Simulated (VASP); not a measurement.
These are r2SCAN meta-GGA, VASP's PBE PAW potentials (set 64) (plane waves; VASP 6.6.1) values and carry that method's errors.

Input for VASP

KPOINTS:
```
Automatic mesh
0
gamma
  4 4 4
```

INCAR:
```
SYSTEM = Sc4C3
PREC = Accurate
ENCUT = 520
EDIFF = 1E-6
NELM = 100
ALGO = Normal
LREAL = Auto
LASPH = .TRUE.
ISMEAR = 0
SIGMA = 0.05
METAGGA = R2SCAN
LMIXTAU = .TRUE.
LMAXMIX = 4
LWAVE = .FALSE.
LCHARG = .FALSE.
IBRION = 2
ISIF = 3
NSW = 60
EDIFFG = -0.02
```

POSCAR:
```
Sc4C3
1.0
 -3.5721608171   3.5721608171   3.5721608171
  3.5721608171  -3.5721608171   3.5721608171
  3.5721608171   3.5721608171  -3.5721608171
Sc C
8 6
Cart
  1.4248863275  -1.4248863275   2.1472744896
  0.3611940811   3.9333548982  -0.3611940811
  2.1472744896   1.4248863275  -1.4248863275
  3.2109667360   3.2109667360   3.2109667360
  1.4248863275   1.4248863275   1.4248863275
  0.3611940811   3.2109667360   3.9333548982
 -1.4248863275   2.1472744896   1.4248863275
  3.2109667360   3.9333548982   0.3611940811
 -1.7860804085   2.6791206128   3.5721608171
  0.8930402043   3.5721608171   1.7860804086
  1.7860804085   0.8930402043   3.5721608171
  2.6791206128   3.5721608171  -1.7860804085
  3.5721608171  -1.7860804085   2.6791206128
  3.5721608171   1.7860804085   0.8930402043
```

POTCAR, in this order: Sc_sv C (PBE.64 set). Program: vasp_std.

The resulting files:

OUTCAR:
```
 ion  position               nearest neighbor table
   1  0.101  0.500  0.000-   9 2.24  10 2.24  13 2.24  12 2.74  11 2.74  14 2.74   5 2.94   3 2.94
                             7 2.94   8 3.09   8 3.09   4 3.26   2 3.26   6 3.26   4 3.26   6 3.26
   2  0.500  0.000  0.601-  10 2.24  11 2.24  13 2.24  12 2.74   9 2.74  14 2.74   8 2.94   4 2.94
                             6 2.94   7 3.09   7 3.09   3 3.26   1 3.26   5 3.26   1 3.26   3 3.26
   3  0.000  0.101  0.500-  11 2.24  12 2.24  13 2.24  14 2.74  10 2.74   9 2.74   5 2.94   1 2.94
                             7 2.94   6 3.09   6 3.09   8 3.26   4 3.26   2 3.26   8 3.26   2 3.26
   4  0.899  0.899  0.899-   9 2.24  12 2.24  13 2.24  11 2.74  10 2.74  14 2.74   6 2.94   8 2.94
                             2 2.94   5 3.09   5 3.09   3 3.26   1 3.26   3 3.26   7 3.26   1 3.26
   5  0.399  0.399  0.399-  10 2.24  11 2.24  14 2.24  12 2.74  13 2.74   9 2.74   1 2.94   3 2.94
                             7 2.94   4 3.09   4 3.09   2 3.26   8 3.26   6 3.26   6 3.26   8 3.26
   6  0.000  0.601  0.500-  10 2.24   9 2.24  14 2.24  11 2.74  13 2.74  12 2.74   4 2.94   8 2.94
                             2 2.94   3 3.09   3 3.09   7 3.26   1 3.26   5 3.26   1 3.26   5 3.26
   7  0.500  0.000  0.101-   9 2.24  12 2.24  14 2.24  10 2.74  13 2.74  11 2.74   3 2.94   5 2.94
                             1 2.94   2 3.09   2 3.09   6 3.26   8 3.26   4 3.26   8 3.26   4 3.26
   8  0.601  0.500  0.000-  11 2.24  12 2.24  14 2.24  13 2.74  10 2.74   9 2.74   6 2.94   4 2.94
                             2 2.94   1 3.09   1 3.09   3 3.26   5 3.26   7 3.26   7 3.26   5 3.26
   9  0.875  0.250  0.125-   1 2.24   4 2.24   6 2.24   7 2.24   3 2.74   5 2.74   8 2.74   2 2.74
  LATTYP: Found a body centered cubic cell.
 ALAT       =     7.1443216342
 Subroutine PRICEL returns:
 Original cell was already a primitive cell.
 Subroutine GETGRP returns: Found 24 space group operations
The static configuration has the point symmetry C_3 .
 The point group associated with its full space group is T_d .
The dynamic configuration has the point symmetry C_3 .
 Subroutine INISYM returns: Found 24 space group operations
 Subroutine IBZKPT returns following result:
 Found      8 irreducible k-points:

 Following reciprocal coordinates:
            Coordinates               Weight
  0.000000  0.000000  0.000000      1.000000
  0.250000  0.000000  0.000000     12.000000
  0.500000  0.000000  0.000000      6.000000
  0.250000  0.250000  0.000000     24.000000
  0.250000  0.250000  0.250000      2.000000
 -0.250000  0.250000  0.250000      6.000000
  0.500000  0.500000  0.250000     12.000000
  0.500000  0.500000  0.500000      1.000000
...
```

OSZICAR:
```
       N       E                     dE             d eps       ncg     rms          rms(c)
DAV:   1     0.228314319514E+04    0.22831E+04   -0.49250E+04  1072   0.188E+03
DAV:   2     0.111418447867E+03   -0.21717E+04   -0.21418E+04  1456   0.863E+02
DAV:   3    -0.181765606264E+03   -0.29318E+03   -0.27722E+03  1744   0.378E+02
DAV:   4    -0.211148708426E+03   -0.29383E+02   -0.28883E+02  1736   0.918E+01
DAV:   5    -0.212595116858E+03   -0.14464E+01   -0.14418E+01  1704   0.262E+01    0.395E+01
DAV:   6    -0.162803713604E+03    0.49791E+02   -0.19980E+02  1528   0.756E+01    0.124E+01
DAV:   7    -0.156956350816E+03    0.58474E+01   -0.13811E+01  1688   0.223E+01    0.702E+00
DAV:   8    -0.159088732804E+03   -0.21324E+01   -0.70350E+00  1392   0.108E+01    0.341E+00
DAV:   9    -0.159083802929E+03    0.49299E-02   -0.20263E+00  1672   0.752E+00    0.484E-01
DAV:  10    -0.159451725544E+03   -0.36792E+00   -0.59514E-01  1272   0.406E+00    0.288E-01
DAV:  11    -0.159496931332E+03   -0.45206E-01   -0.10501E-01  1416   0.185E+00    0.202E-01
DAV:  12    -0.159501127887E+03   -0.41966E-02   -0.64854E-03  1776   0.508E-01    0.185E-01
DAV:  13    -0.159495299557E+03    0.58283E-02   -0.18067E-03  1320   0.265E-01    0.923E-02
DAV:  14    -0.159502835868E+03   -0.75363E-02   -0.84429E-03  1208   0.479E-01    0.446E-02
DAV:  15    -0.159503523218E+03   -0.68735E-03   -0.60391E-04  1664   0.157E-01    0.337E-02
DAV:  16    -0.159503485024E+03    0.38194E-04   -0.32114E-05  1424   0.375E-02    0.327E-02
DAV:  17    -0.159503456092E+03    0.28932E-04   -0.30030E-05  1520   0.337E-02    0.167E-02
DAV:  18    -0.159503508857E+03   -0.52765E-04   -0.36277E-05  1304   0.335E-02    0.840E-03
DAV:  19    -0.159503524533E+03   -0.15676E-04   -0.10764E-05  1248   0.204E-02    0.787E-03
DAV:  20    -0.159503529223E+03   -0.46895E-05   -0.27884E-06   976   0.101E-02    0.566E-03
DAV:  21    -0.159503529087E+03    0.13563E-06   -0.50024E-06  1024   0.150E-02
   1 F= -.15950353E+03 E0= -.15950353E+03  d E =-.159504E+03
       N       E                     dE             d eps       ncg     rms          rms(c)
DAV:   1    -0.161120737833E+03   -0.16172E+01   -0.60259E+01  1080   0.650E+01    0.110E+01
DAV:   2    -0.159716240422E+03    0.14045E+01   -0.49028E+00  1324   0.215E+01    0.326E+00
DAV:   3    -0.159489568919E+03    0.22667E+00   -0.86927E-01  1406   0.595E+00    0.127E+00
DAV:   4    -0.159409019618E+03    0.80549E-01   -0.29474E-01  1160   0.280E+00    0.343E-01
DAV:   5    -0.159512652585E+03   -0.10363E+00   -0.18482E-01  1125   0.194E+00    0.340E-01
DAV:   6    -0.159514243628E+03   -0.15910E-02   -0.41534E-02  1768   0.906E-01    0.626E-01
DAV:   7    -0.159520566532E+03   -0.63229E-02   -0.15314E-02  1349   0.747E-01    0.504E-01
DAV:   8    -0.159516157219E+03    0.44093E-02   -0.13176E-02  1776   0.421E-01    0.273E-01
DAV:   9    -0.159515635483E+03    0.52174E-03   -0.10063E-03  1640   0.153E-01    0.211E-01
DAV:  10    -0.159514937243E+03    0.69824E-03   -0.84006E-04  1552   0.908E-02    0.147E-01
DAV:  11    -0.159514573000E+03    0.36424E-03   -0.19950E-03  1760   0.139E-01    0.417E-02
DAV:  12    -0.159514553167E+03    0.19833E-04   -0.75636E-05  1536   0.536E-02    0.195E-02
DAV:  13    -0.159514561304E+03   -0.81364E-05   -0.21670E-05  1424   0.234E-02    0.108E-02
DAV:  14    -0.159514560986E+03    0.31807E-06   -0.13833E-06   752   0.112E-02
   2 F= -.15951456E+03 E0= -.15951456E+03  d E =-.110319E-01
       N       E                     dE             d eps       ncg     rms          rms(c)
DAV:   1    -0.159919637076E+03   -0.40508E+00   -0.13228E+01  1072   0.305E+01    0.535E+00
DAV:   2    -0.159613275521E+03    0.30636E+00   -0.10240E+00  1287   0.953E+00    0.157E+00
DAV:   3    -0.159559789889E+03    0.53486E-01   -0.18065E-01  1390   0.283E+00    0.661E-01
DAV:   4    -0.159540802893E+03    0.18987E-01   -0.69209E-02  1166   0.138E+00    0.181E-01
DAV:   5    -0.159563651556E+03   -0.22849E-01   -0.45409E-02  1120   0.968E-01    0.167E-01
DAV:   6    -0.159563768044E+03   -0.11649E-03   -0.73787E-03  1808   0.400E-01    0.270E-01
DAV:   7    -0.159565664354E+03   -0.18963E-02   -0.13685E-03  1367   0.245E-01    0.258E-01
DAV:   8    -0.159564738165E+03    0.92619E-03   -0.15853E-03  1720   0.154E-01    0.183E-01
DAV:   9    -0.159564692230E+03    0.45934E-04   -0.27877E-04  1552   0.952E-02    0.156E-01
DAV:  10    -0.159564591393E+03    0.10084E-03   -0.36344E-05  1456   0.286E-02    0.144E-01
DAV:  11    -0.159564236873E+03    0.35452E-03   -0.69590E-04  1448   0.798E-02    0.811E-02
DAV:  12    -0.159564125780E+03    0.11109E-03   -0.27444E-04  1448   0.497E-02    0.373E-02
DAV:  13    -0.159564112243E+03    0.13538E-04   -0.74160E-05  1336   0.288E-02    0.146E-02
DAV:  14    -0.159564116161E+03   -0.39176E-05   -0.34141E-06   941   0.132E-02    0.163E-02
DAV:  15    -0.159564115428E+03    0.73246E-06   -0.70355E-07   590   0.722E-03
   3 F= -.15956412E+03 E0= -.15956412E+03  d E =-.605863E-01
       N       E                     dE             d eps       ncg     rms          rms(c)
DAV:   1    -0.159564288617E+03   -0.17246E-03   -0.64848E-03  1084   0.673E-01    0.118E-01
DAV:   2    -0.159564133969E+03    0.15465E-03   -0.64813E-04  1485   0.224E-01    0.353E-02
DAV:   3    -0.159564106584E+03    0.27385E-04   -0.87639E-05  1495   0.456E-02    0.141E-02
DAV:   4    -0.159564109355E+03   -0.27703E-05   -0.16236E-05  1421   0.290E-02    0.854E-03
DAV:   5    -0.159564111768E+03   -0.24136E-05   -0.87278E-06   892   0.134E-02    0.285E-03
DAV:   6    -0.159564114375E+03   -0.26064E-05   -0.11992E-06   572   0.117E-02    0.223E-03
DAV:   7    -0.159564114573E+03   -0.19801E-06   -0.50081E-07   572   0.682E-03
   4 F= -.15956411E+03 E0= -.15956411E+03  d E =-.605855E-01
       N       E                     dE             d eps       ncg     rms          rms(c)
DAV:   1    -0.159563327332E+03    0.78704E-03   -0.81651E-01  1552   0.115E+01    0.283E-01
DAV:   2    -0.159567383796E+03   -0.40565E-02   -0.53451E-02  1497   0.142E+00    0.105E-01
DAV:   3    -0.159567218742E+03    0.16505E-03   -0.17747E-03  1616   0.372E-01    0.596E-02
DAV:   4    -0.159567177049E+03    0.41694E-04   -0.27409E-04  1656   0.148E-01    0.291E-02
DAV:   5    -0.159567177827E+03   -0.77854E-06   -0.13664E-04  1440   0.110E-01    0.149E-02
DAV:   6    -0.159567176080E+03    0.17470E-05   -0.37811E-05  1432   0.585E-02    0.182E-03
DAV:   7    -0.159567181854E+03   -0.57740E-05   -0.51670E-06  1024   0.211E-02    0.101E-03
DAV:   8    -0.159567182543E+03   -0.68881E-06   -0.81607E-07   704   0.880E-03
   5 F= -.15956718E+03 E0= -.15956718E+03  d E =-.306797E-02
       N       E                     dE             d eps       ncg     rms          rms(c)
DAV:   1    -0.159543177841E+03    0.24004E-01   -0.59702E+00  1552   0.311E+01    0.767E-01
DAV:   2    -0.159572467929E+03   -0.29290E-01   -0.39182E-01  1488   0.384E+00    0.284E-01
DAV:   3    -0.159571367808E+03    0.11001E-02   -0.13083E-02  1624   0.101E+00    0.161E-01
DAV:   4    -0.159571064908E+03    0.30290E-03   -0.20557E-03  1664   0.410E-01    0.779E-02
DAV:   5    -0.159571101185E+03   -0.36277E-04   -0.10472E-03  1440   0.303E-01    0.402E-02
DAV:   6    -0.159571110740E+03   -0.95547E-05   -0.27008E-04  1432   0.155E-01    0.461E-03
DAV:   7    -0.159571150417E+03   -0.39677E-04   -0.43152E-05  1576   0.541E-02    0.282E-03
DAV:   8    -0.159571154654E+03   -0.42366E-05   -0.38179E-06  1016   0.106E-02    0.216E-03
DAV:   9    -0.159571155600E+03   -0.94614E-06   -0.51185E-07   752   0.723E-03
   6 F= -.15957116E+03 E0= -.15957116E+03  d E =-.704103E-02
```

**OUTCAR**
```
------------------------ aborting loop because EDIFF is reached ----------------------------------------
  FORCE on cell =-STRESS in cart. coord.  units (eV):
  Direction    XX          YY          ZZ          XY          YZ          ZX
  --------------------------------------------------------------------------------------
  Total        0.0777329      0.0777329      0.0777329      0.0000000     -0.0000000      0.0000000
  in kB        0.6630689      0.6630689      0.6630689      0.0000000     -0.0000000      0.0000000
  external PRESSURE =       0.6630689 kB  Pullay stress =       0.0000000 kB
  volume of cell :      187.83
      direct lattice vectors                 reciprocal lattice vectors
    -3.607716070  3.607716070  3.607716070     0.000000000  0.138591838  0.138591838
     3.607716070 -3.607716070  3.607716070     0.138591838  0.000000000  0.138591838
     3.607716070  3.607716070 -3.607716070     0.138591838  0.138591838  0.000000000
 POSITION                                       TOTAL-FORCE (eV/Angst)
 -----------------------------------------------------------------------------------
      1.44735     -1.44735      2.16036         0.004573     -0.004573     -0.004573
      3.96422      0.35650      3.25121        -0.004573     -0.004573      0.004573
      2.16036      1.44735     -1.44735        -0.004573      0.004573     -0.004573
      3.25121      3.25121      3.25121         0.004573      0.004573      0.004573
      1.44735      1.44735      1.44735         0.004573      0.004573      0.004573
      3.96422     -0.35650      0.35650        -0.004573      0.004573     -0.004573
     -1.44735      2.16036      1.44735        -0.004573     -0.004573      0.004573
     -0.35650      0.35650      3.96422         0.004573     -0.004573     -0.004573
     -1.80386      2.70579      3.60772        -0.000000     -0.000000      0.000000
      0.90193      3.60772      1.80386        -0.000000     -0.000000      0.000000
      1.80386      0.90193      3.60772        -0.000000     -0.000000      0.000000
      2.70579      3.60772     -1.80386        -0.000000     -0.000000      0.000000
      3.60772     -1.80386      2.70579        -0.000000     -0.000000      0.000000
      3.60772      1.80386      0.90193        -0.000000     -0.000000      0.000000
 -----------------------------------------------------------------------------------
    total drift:                                0.000000      0.000000      0.000000
  FREE ENERGIE OF THE ION-ELECTRON SYSTEM (eV)
  ---------------------------------------------------
  free  energy   TOTEN  =      -159.5711555998 eV

  energy  without entropy=     -159.5711555998  energy(sigma->0) =     -159.57115560

 reached required accuracy - stopping structural energy minimisation
```
(Selected blocks of OUTCAR.)

### CONTCAR
```
Sc4C3
   1.00000000000000
    -3.6077160703163975    3.6077160703163975    3.6077160703163975
     3.6077160703163975   -3.6077160703163975    3.6077160703163975
     3.6077160703163975    3.6077160703163975   -3.6077160703163975
  Sc              C
     8     6
Direct
     0.0988170303081603    0.5000000000000000    0.0000000000000000
     0.5000000000000000    1.0000000000000000    0.5988170303081605
     0.0000000000000000    0.0988170303081603    0.5000000000000000
     0.9011829696918395    0.9011829696918395    0.9011829696918395
     0.4011829696918397    0.4011829696918397    0.4011829696918397
     0.0000000000000000    0.5988170303081605    0.5000000000000000
     0.5000000000000000    0.0000000000000000    0.0988170303081603
     0.5988170303081605    0.5000000000000000    0.0000000000000000
     0.8750000000000000    0.2500000000000000    0.1250000000000000
     0.7500000000000000    0.3750000000000000    0.6250000000000000
     0.6250000000000000    0.7500000000000000    0.3750000000000000
     0.2500000000000000    0.1250000000000000    0.8750000000000000
     0.1250000000000000    0.8750000000000000    0.2500000000000000
     0.3750000000000000    0.6250000000000000    0.7500000000000000
```

Energy and stress use the plane-wave basis of the starting cell.

The structure comes from a computed database's Sc4C3 entry (I-43d); how it stands against other phases isn't given here. This run relaxes it. Symmetry was kept, so distortions that lower it aren't found. The start is the result of an earlier pass.
